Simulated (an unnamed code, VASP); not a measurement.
## SiC in two plane-wave programs

One calculation is typed for both programs; each brings its own data sets. How far apart do they land? The cell is taken from a series of runs on this material, whose earlier steps may have relaxed, scaled, displaced or heated it; both programs get it as it stands.

Calculated with the unnamed code; plane waves, with VASP 6.6.1 beside it; HSE06.

### Step 1. Set-up

The structure is hexagonal, space group P6_3mc (No. 186). Conventional cell: a = 3.076 Å, b = 3.076 Å, c = 5.048 Å, α = 90.00°, β = 90.00°, γ = 120.00°. Si has 4 C at 1.88 to 1.90 Å nearest. C has 4 Si at 1.88 to 1.90 Å nearest. Farther neighbours are not listed.

Structure file:

```xyz
4
Lattice="3.0759 0.0000 0.0000 -1.5380 2.6638 0.0000 0.0000 0.0000 5.0477" Properties=species:S:1:pos:R:3 pbc="T T T"
Si    0.0000    1.7759    0.0046
Si    1.5380    0.8879    2.5284
C     1.5380    0.8879    0.6314
C     0.0000    1.7759    3.1553
```

### Step 2. VASP: single point, HSE06

With cell and atoms fixed, the geometry can't cause a difference; cores, projectors, grids and the points listed under the comparison can.

Lines of VASP's logs that name or quote its potential files are left out.

The run reads the wave functions of an earlier VASP run, which isn't shown here.

Contents of INCAR:

```
SYSTEM = SiC
PREC = Accurate
ENCUT = 520
EDIFF = 1E-06
NELM = 100
ISMEAR = -1
SIGMA = 0.02
LREAL = .FALSE.
ALGO = Normal
LHFCALC = .TRUE.
AEXX = 0.25
GGA = PE
HFSCREEN = 0.208
LASPH = .TRUE.
NBANDS = 14
PRECFOCK = Fast
LORBIT = 11
LWAVE = .FALSE.
LCHARG = .FALSE.
KPAR = 8
ISIF = 2
```

Contents of POSCAR:

```
SiC
1.0
    3.0759070000      0.0000000000      0.0000000000
   -1.5379535000      2.6638136017      0.0000000000
    0.0000000000      0.0000000000      5.0476740000
Si C
2 2
Direct
    0.3333333333      0.6666666667      0.0009131000
    0.6666666667      0.3333333333      0.5009131000
    0.6666666667      0.3333333333      0.1250938000
    0.3333333333      0.6666666667      0.6250938000
```

Contents of KPOINTS:

```
Automatic mesh
0
Gamma
7 7 4
0 0 0
```

Potentials, in the order of the species: Si and C (PBE family, release 64).

Started as:

```bash
mpirun -np 8 vasp_std
```

Numbers of over 12 decimals in the logs are rounded to 6 here.

The program printed:

```text
[banner, memory and clock lines left out]
running    8 mpi-ranks, on    1 nodes
 distrk:  each k-point on    1 cores,    8 groups
 distr:  one band on    1 cores,    1 groups

 POSCAR found type information on POSCAR SiC
 POSCAR found :  2 types and       4 ions
|                                                                             |
|           W    W    AA    RRRRR   N    N  II  N    N   GGGG   !!!           |
|           W    W   A  A   R    R  NN   N  II  NN   N  G    G  !!!           |
|           W    W  A    A  R    R  N N  N  II  N N  N  G       !!!           |
|           W WW W  AAAAAA  RRRRR   N  N N  II  N  N N  G  GGG   !            |
|           WW  WW  A    A  R   R   N   NN  II  N   NN  G    G                |
|           W    W  A    A  R    R  N    N  II  N    N   GGGG   !!!           |
|                                                                             |
|     For optimal performance we recommend to set                             |
|       NCORE = 2 up to number-of-cores-per-socket                            |
|     NCORE specifies how many cores store one orbital (NPAR=cpu/NCORE).      |
|     This setting can greatly improve the performance of VASP for DFT.       |
|     The default, NCORE=1 might be grossly inefficient on modern             |
|     multi-core architectures or massively parallel machines. Do your        |
|     Unfortunately you need to use the default for GW and RPA                |
|     calculations (for HF NCORE is supported but not extensively tested      |
|     yet).                                                                   |
|                                                                             |

 LDA part: xc-table for (Slater+PW92), standard interpolation
 found WAVECAR, reading the header
 POSCAR, INCAR and KPOINTS ok, starting setup
 FFT: planning ... GRIDC
 FFT: planning ... GRID_SOFT
 FFT: planning ... GRID
 reading WAVECAR
 the WAVECAR file was read successfully
 initial charge from wavefunction
 entering main loop
       N       E                     dE             d eps       ncg     rms          rms(c)
DAV:   1    -0.348334556394E+02   -0.34833E+02   -0.55323E-01   684   0.570E+00    0.386E+00
DAV:   2    -0.348373092637E+02   -0.38536E-02   -0.14466E-02   870   0.908E-01    0.267E+00
DAV:   3    -0.348362635518E+02    0.10457E-02   -0.41791E-04   858   0.164E-01    0.156E+00
DAV:   4    -0.348359067928E+02    0.35676E-03   -0.14383E-04   846   0.824E-02    0.896E-01
DAV:   5    -0.348357956316E+02    0.11116E-03   -0.42739E-05   858   0.461E-02    0.508E-01
DAV:   6    -0.348357586888E+02    0.36943E-04   -0.12033E-05   864   0.268E-02    0.287E-01
DAV:   7    -0.348357471362E+02    0.11553E-04   -0.38285E-06   828   0.160E-02    0.164E-01
DAV:   8    -0.348357434666E+02    0.36696E-05   -0.11643E-06   450   0.921E-03    0.941E-02
DAV:   9    -0.348357423364E+02    0.11302E-05   -0.51171E-07   390   0.653E-03    0.529E-02
DAV:  10    -0.348357420603E+02    0.27613E-06   -0.14356E-07   384   0.344E-03
   1 F= -.34835742E+02 E0= -.34835742E+02  d E =-.329831E-12
```

Hardware: 8 MPI ranks of AMD EPYC 7R43 (Zen 3), shared host.

From OUTCAR (step 2):

```text
ion  position               nearest neighbor table
   1  0.333  0.667  0.001-   3 1.88   3 1.88   3 1.88   4 1.90   2 3.09   2 3.09   2 3.09   2 3.09
                             2 3.09   2 3.09
   2  0.667  0.333  0.501-   4 1.88   4 1.88   4 1.88   3 1.90   1 3.09   1 3.09   1 3.09   1 3.09
                             1 3.09   1 3.09
   3  0.667  0.333  0.125-   1 1.88   1 1.88   1 1.88   2 1.90
   4  0.333  0.667  0.625-   2 1.88   2 1.88   2 1.88   1 1.90

  LATTYP: Found a hexagonal cell.
 ALAT       =     3.0759070000
 C/A-ratio  =     1.6410359611

 Subroutine GETGRP returns: Found 12 space group operations
 (whereof  6 operations were pure point group operations)

The static configuration has the point symmetry C_3v.
 The point group associated with its full space group is C_6v.

 Found     24 irreducible k-points:

   k-points           NKPTS =     24   k-points in BZ     NKDIM =    196   number of bands    NBANDS=     14

   dimension x,y,z NGX =    24 NGY =   24 NGZ =   40
   dimension x,y,z NGXF=    48 NGYF=   48 NGZF=   80

   ENCUT  =  520.0 eV  38.22 Ry    6.18 a.u.   5.72  5.72  9.39*2*pi/ulx,y,z

   NELECT =      16.0000    total number of electrons

 k-points in reciprocal lattice and weights: Automatic mesh
   0.00000000  0.00000000  0.00000000       0.005
   0.14285714 -0.00000000  0.00000000       0.031
   0.28571429 -0.00000000  0.00000000       0.031
   0.42857143 -0.00000000  0.00000000       0.031
   0.14285714  0.14285714  0.00000000       0.031
   0.28571429  0.14285714  0.00000000       0.061
   0.42857143  0.14285714  0.00000000       0.031
   0.28571429  0.28571429  0.00000000       0.031
   0.00000000  0.00000000  0.25000000       0.010
[...]
0.42857143  0.14285714  0.50000000       0.031
   0.28571429  0.28571429  0.50000000       0.031

  exchange ACFDT corr.  =         0.00000000  see jH, gK, PRB 81, 115126

 average (electrostatic) potential at core
       1 -76.7130       2 -76.7130       3 -40.9245       4 -40.9245

 E-fermi :   8.1498

 k-point     1 :       0.0000    0.0000    0.0000
  band No.  band energies     occupation
    ...
      4       6.2049      2.00000
      5       6.2049      2.00000
      6       7.5486      2.00000
      7       7.6665      2.00000
      8       7.6665      2.00000
      9      13.6291      0.00000
     10      15.1456      0.00000
     11      15.5512      0.00000
     12      15.5512      0.00000
     13      16.7297      0.00000
    ...

 k-point     2 :       0.1429   -0.0000    0.0000
  band No.  band energies     occupation
    ...
      4       4.3624      2.00000
      5       5.6206      2.00000
      6       6.3388      2.00000
      7       7.2705      2.00000
      8       7.4312      2.00000
      9      13.8808      0.00000
     10      15.5016      0.00000
     11      15.9868      0.00000
     12      16.2568      0.00000
     13      16.4654      0.00000
    ...

 k-point     3 :       0.2857   -0.0000    0.0000
  band No.  band energies     occupation
    ...
      4       1.4167      2.00000
      5       3.7321      2.00000
      6       4.6708      2.00000
      7       6.2285      2.00000
      8       6.8418      2.00000
      9      12.4188      0.00000
     10      14.1881      0.00000
     11      16.2854      0.00000
     12      16.5419      0.00000
     13      17.2381      0.00000
    ...

  Total       -0.3996059     -0.3996059     -0.4561825      0.0000000     -0.0000000      0.0000000
  in kB      -15.4801144    -15.4801144    -17.6718033      0.0000000     -0.0000000      0.0000000
  external PRESSURE =     -16.2106773 kB  Pullay stress =       0.0000000 kB

  energy-cutoff  :      520.00
  volume of cell :       41.36
      direct lattice vectors                 reciprocal lattice vectors
     3.075907000  0.000000000  0.000000000     0.325107359  0.187700821  0.000000000
    -1.537953500  2.663813602  0.000000000     0.000000000  0.375401642  0.000000000
     0.000000000  0.000000000  5.047674000     0.000000000  0.000000000  0.198111051

 POSITION                                       TOTAL-FORCE (eV/Angst)
 -----------------------------------------------------------------------------------
     -0.00000      1.77588      0.00461         0.000000     -0.000000      0.016682
      1.53795      0.88794      2.52845         0.000000      0.000000      0.016682
      1.53795      0.88794      0.63143         0.000000      0.000000     -0.016682
     -0.00000      1.77588      3.15527        -0.000000      0.000000     -0.016682
 -----------------------------------------------------------------------------------
    total drift:                                0.000000      0.000000      0.000058

  FREE ENERGIE OF THE ION-ELECTRON SYSTEM (eV)
  ---------------------------------------------------
  free  energy   TOTEN  =       -34.8357420603 eV

  energy  without entropy=      -34.8357420603  energy(sigma->0) =      -34.83574206

 total charge
# of ion       s       p       d       tot
------------------------------------------
    1        0.718   0.981   0.000   1.700
    2        0.718   0.981   0.000   1.700
    3        0.839   1.714   0.000   2.553
    4        0.839   1.714   0.000   2.553
--------------------------------------------------
tot          3.115   5.390   0.000   8.505

[... 3 further parts left out ...]
```

The run ends at a pressure of -1.62 GPa, with forces up to 0.017 eV/Å.

(Part 1 of 2 ends here.)

[Lines on the potential files, build, host, timing and source positions are cut from VASP's logs without a mark.]

[Logs are printed without paths, hosts, clocks, repeated set-up lines and the standing remarks that a program may print on its own settings, such as how far it seeks lower states.]

[Hosts, paths, dates, database ids (printed as entryN), source tags and the programs' standing remarks are cut or masked in the printed files.]

[VASP runs that did not converge can be left out without a line of their own.]
